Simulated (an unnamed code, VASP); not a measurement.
# CdF2 in two plane-wave programs, part 2 of 2

One calculation is typed for both programs; each brings its own data sets and cutoff. How far apart do they land? The cell is taken from a series of runs on this material, whose earlier steps may have relaxed, scaled, displaced or heated it; both programs get it as it stands.

VASP 6.6.1 and the unnamed code.

So far: The starting structure; VASP: zone-centre phonons, PBE.

### 3. The unnamed code: zone-centre phonons, PBE

Level of this step: the unnamed code beside VASP: Kohn-Sham DFT, plane waves, PBE (unnamed code).

The unnamed code runs on its PAW soft_1 files.

The same cell, functional and mesh now go to the unnamed code, which takes its cutoff from its data sets.

input.yaml

```yaml
crystal:
  lattice:
    - [3.5892701606, 0.0, 0.0]
    - [-1.7946350803, 3.1083991402, 0.0]
    - [0.0, 0.0, 27.6]
  atoms:
    - { symbol: Cd, position: [0.0, 0.0, 0.3623188406] }
    - { symbol: F, position: [0.3333333333, 0.6666666667, 0.3975222523] }
    - { symbol: F, position: [0.6666666667, 0.3333333333, 0.3271154289] }
  periodic: [true, true, false]
kpoints:
  mp_grid: { grid: [9, 9, 1] }
hamiltonian:
  xc: pbe
  pseudopotentials: { kind: paw, paw: { folder: soft_1 } }
scf:
  occupations: { method: fixed }
output:
  eigenvalues: true
phonons:
  method: dfpt
```

Started as:

```console
dft run input.yaml --threads 4 --pin off --max-ram 16384MiB --backend cpu --events-out ev --progress --plain --runs-dir out
```

Numbers of over 12 decimals in the logs are rounded to 6 here.

Output:

```text
Warning: crystal.symmetry: narrowed to the stabiliser of the run's FFT grids — unitary ops 12 → 6. A phonons.method: dfpt run fills in the rows of the dynamical matrix that it does not solve by its symmetry operations, which is exact only for operations that map its FFT grids onto themselves: filled in by any other, the frequencies could depend on the order in which like atoms are typed, or, by more than the grids' own error, on where the crystal sits among the grids' points. Excluded: 6 operations. The run can therefore solve more perturbations, solve them on more k-points, or both, and cost more. [rest of the remark cut]
Engine: dft, aarch64-unknown-linux-gnu
Pseudopotentials: kind: paw
Pseudopotential: Cd, paw, valence charge 20, recommended cutoff 420 eV (normal), soft_1/Cd.paw
Pseudopotential: F, paw, valence charge 7, recommended cutoff 420 eV (normal), soft_1/F.paw
Functional definition: PBE
  parameter kappa = 0.804
  parameter beta = 0.066725
  exchange = pbe_x(kappa = kappa, mu = beta*pi^2/3)
  correlation = pbe_c(beta = beta)
Crystal: 3 atoms, lattice volume = 307.930 Å³
Basis set: ecut = 420 eV, 5919 PW (Γ), exchange–correlation on 48×48×384 points (8 copies of the dense FFT grid, shifted against one another)
Bands: 21, of which v1, the nominal top of the filled ones, is band 17 counted from 1 (16 counted from 0)
Symmetry: 12 space group operations
k-points: 25 of 81 (irreducible under 2 space group operations, time reversal used)
Non-local potential: Cd, projectors of the file, l = 0: 3, l = 1: 2, l = 2: 2, l = 3: 1
Non-local potential: F, projectors of the file, l = 0: 2, l = 1: 2, l = 2: 1
PAW form: soft (Blöchl's): semilocal exchange-correlation on the pseudo side does not see the compensation charge
PAW one-centre angular grid: Cd, 590 points (default); XC on 64 Gauss nodes
PAW one-centre angular grid: F, 110 points (default); XC on 64 Gauss nodes
Initial density: superposition of atomic densities (neutral atoms: chi_scale 0, normalization atom)
Initial wavefunctions: pseudopotential atomic-orbital guess
Functional: x = pbe(κ = 0.804, μ = 0.219515), c = pbe(β = 0.066725)
SCF iter   1: F=—  HF=-9873.929308 eV  |F-HF|=—  |Δ(HF+E_count)|=         —  Δρ=4.50e-2  dr2=6.24e0  ethr=3.10e-3  ⟨swp⟩=6.2  Hψ=2412  notcnv=0  defer=35
preconditioner: auto → none  [insulator: Δε(μ)=4.771 eV  Ē_g=15.070 eV  n_scr=16 (ndim 8)  ℏωp=10.8 eV  f_vac=0.826  ε∞_Penn≈1.5]
SCF iter   2: F=—  HF=-9872.596460 eV  |F-HF|=—  |Δ(HF+E_count)|=    1.33e0  Δρ=3.71e-2  dr2=2.06e0  ethr=3.10e-3  ⟨swp⟩=4.2  Hψ=1401  notcnv=0  defer=49
SCF iter   3: F=—  HF=-9872.050988 eV  |F-HF|=—  |Δ(HF+E_count)|=   5.45e-1  Δρ=6.75e-3  dr2=1.02e-1  ethr=3.10e-3  ⟨swp⟩=3.0  Hψ=1278  notcnv=0  defer=45
SCF iter   4: F=—  HF=-9872.032045 eV  |F-HF|=—  |Δ(HF+E_count)|=   1.89e-2  Δρ=1.58e-3  dr2=5.60e-3  ethr=3.00e-4  ⟨swp⟩=3.8  Hψ=1316  notcnv=0  defer=50
SCF iter   5: F=—  HF=-9872.030729 eV  |F-HF|=—  |Δ(HF+E_count)|=   1.32e-3  Δρ=2.42e-4  dr2=9.16e-5  ethr=1.65e-5  ⟨swp⟩=3.0  Hψ=1080  notcnv=0  defer=50
SCF iter   6: F=—  HF=-9872.030741 eV  |F-HF|=—  |Δ(HF+E_count)|=   1.23e-5  Δρ=1.24e-4  dr2=3.66e-5  ethr=2.69e-7  ⟨swp⟩=3.3  Hψ=1271  notcnv=0  defer=50
SCF iter   7: F=—  HF=-9872.030729 eV  |F-HF|=—  |Δ(HF+E_count)|=   1.20e-5  Δρ=3.92e-5  dr2=3.98e-6  ethr=1.08e-7  ⟨swp⟩=2.8  Hψ=986  notcnv=0  defer=48
SCF iter   8: F=—  HF=-9872.030721 eV  |F-HF|=—  |Δ(HF+E_count)|=   7.59e-6  Δρ=4.40e-6  dr2=3.40e-8  ethr=1.17e-8  ⟨swp⟩=3.0  Hψ=1085  notcnv=0  defer=47
SCF iter   9: F=—  HF=-9872.030807 eV  |F-HF|=—  |Δ(HF+E_count)|=   8.61e-5  Δρ=5.45e-7  dr2=6.04e-10  ethr=1.00e-10  ⟨swp⟩=3.3  Hψ=1183  notcnv=0  defer=48
SCF iter  10: F=-9872.030807 eV  HF=-9872.030807 eV  |F-HF|=9.09e-12  |Δ(HF+E_count)|=  1.76e-10  Δρ=7.28e-8  dr2=1.06e-11  ethr=1.00e-12  ⟨swp⟩=18.8  Hψ=4769  notcnv=0
SCF 1 converged in 10 iterations: F = -9872.030807 eV  dr2 = 1.06e-11
  greatest PAW one-centre occupation: 1.000 electrons in one spin orbital (limit 2), on the Cd atom at site 0 (counted from 0), in its partial waves of l = 1
DFPT response loops at Γ: preconditioner auto → none (the input reference at scf.mixing.eps_inf says where Resta's filter doesn't serve); β = 0.50; Broyden in place of MSR1
SCF converged after 10 iterations
Free energy (F): -9872.030807 eV
Harris-Foulkes:  -9872.030807 eV  (|F-HF|=9.09e-12)
Internal energy: -9872.030807 eV  (E = F + TS)
E sigma→0 (E₀):  -9872.030807 eV
Fermi energy:    -8.740442 eV
--- Per-component energies (eV) ---
  E_band       = -992.200488
  E_kinetic    = 833.513036
  E_local      = -60859.643868  (includes V_loc(G=0)·N_el)
  E_nonlocal   = 297.826204
  E_hartree    = 29917.217491
  E_xc         = -308.836546
  E_vxc        = -391.186141  (∫ρ·V_xc dr)
  E_paw        = -4511.750066  (= ΣΔE_a)
  E_vpaw       = -707.146062  (= ΣTr[D̂ρ^β])
  E_aug_tail   = 0.001782  (compensation charges beyond the density's cutoff)
  E_ewald      = 24759.641160
  E_smearing   = -0.000000  (= −TS)
  E_closure    = -0.000000  (closes the sum)
  Σ components = -9872.030807   (vs F -9872.030807, Δ=0.00e0)
--- Band table (eV; the first three rows and the last of 25) ---
  k-point 0: bands = [... 13 lower, -9.8445, -9.4886, -8.7435, -8.7435, -4.8947, -1.5123 (-1.5123°), -0.0850, 0.2158]
  k-point 1: bands = [... 13 lower, -9.8152, -9.4393, -8.8917, -8.7648, -4.5601, -1.2883 (-1.2883°), 0.0943, 0.4141]
  k-point 2: bands = [... 13 lower, -9.9856, -9.3481, -9.1751, -8.7861, -3.7022, -0.6810 (-0.6810°), 0.6218, 1.0000]
  k-point 24: bands = [... 13 lower, -10.2885, -9.6558, -9.0600, -8.9156, -2.0727, 0.7047 (0.7048°), 1.6557, 2.4393]
  ° read free of the cell's end (the report's vacuum.weakly_bound_levels)
--- Phonons (Γ-DFPT): 6 representative perturbations + reference, on 25 of 81 k-points (Σ response iterations 24) ---
  ASR residual: 7.794e-5 → 0.000e0 eV/Å²; symmetrization residual: 6.486e-6 eV/Å²
  The last average, over the group as it would stand without the narrowing to the FFT grids, took up to 1.123e-6 eV/Å² of the zone centre's force constants
  ASR residual per site (eV/Å²): 1.14e-5 7.71e-5 7.79e-5
  Γ frequencies (cm⁻¹): 0.00 0.00 0.00 226.80 226.80 245.28 245.28 281.30 296.15
  non-analytic LO–TO correction: not included (Born effective charges unavailable; polar crystals: no LO–TO splitting at Γ)
```

Wall time 21 s (4 threads of Arm Neoverse V2, shared host); peak memory 0.94 GiB.

### 4. Side by side

Known differences besides the potentials themselves: fixed occupations in the unnamed code, narrow Gaussian smearing in VASP; the unnamed code cuts the interaction across the vacuum, VASP repeats the sheet with a dipole correction; the data sets differ in valence electrons: 34 a cell in the unnamed code, 26 in VASP; the data sets hold 34 valence electrons in the unnamed code (PAW soft_1 files) and 26 in VASP; the cutoff is 420 eV in the unnamed code and 600 eV in VASP. Total energies have different zeros and are not compared.

Both answers:

| quantity | unnamed code | VASP | difference |
| --- | --- | --- | --- |
| optical mode 1 to 2 (cm⁻¹) | 226.8 | 233.9 | -3.03 % |
| optical mode 3 to 4 (cm⁻¹) | 245.3 | 258.0 | -4.93 % |
| optical mode 5 (cm⁻¹) | 281.3 | 282.9 | -0.56 % |
| optical mode 6 (cm⁻¹) | 296.1 | 293.6 | +0.88 % |

Modes are paired by rising frequency and degeneracy, not by their patterns, so a pair may still set unlike modes beside each other.

### 5. Summary of results

```yaml
r_m_s_difference_of_the_optical_zone_centre_modes_each_program_s_sorted_by_frequency_zone_centre_phonons_pbe: 8.5 cm⁻¹
difference_in_optical_mode_3_to_4_zone_centre_phonons_pbe: -4.9 %
```

What this shows: The r.m.s. difference of the optical zone-centre modes, each program's sorted by frequency is 8.5 cm⁻¹ (zone-centre phonons, PBE). Among the rows given in per cent, the largest difference of the zone-centre phonons, PBE pair is in optical mode 3 to 4, -4.9 %. How closely two codes agree says nothing of how well the functional describes the real material.

[Lines on the potential files, build, host, timing and source positions are cut from VASP's logs without a mark.]

[Logs are printed without paths, hosts, clocks, repeated set-up lines and the standing remarks that a program may print on its own settings, such as how far it seeks lower states.]

[Hosts, paths, dates, database ids (printed as entryN), source tags and the programs' standing remarks are cut or masked in the printed files.]
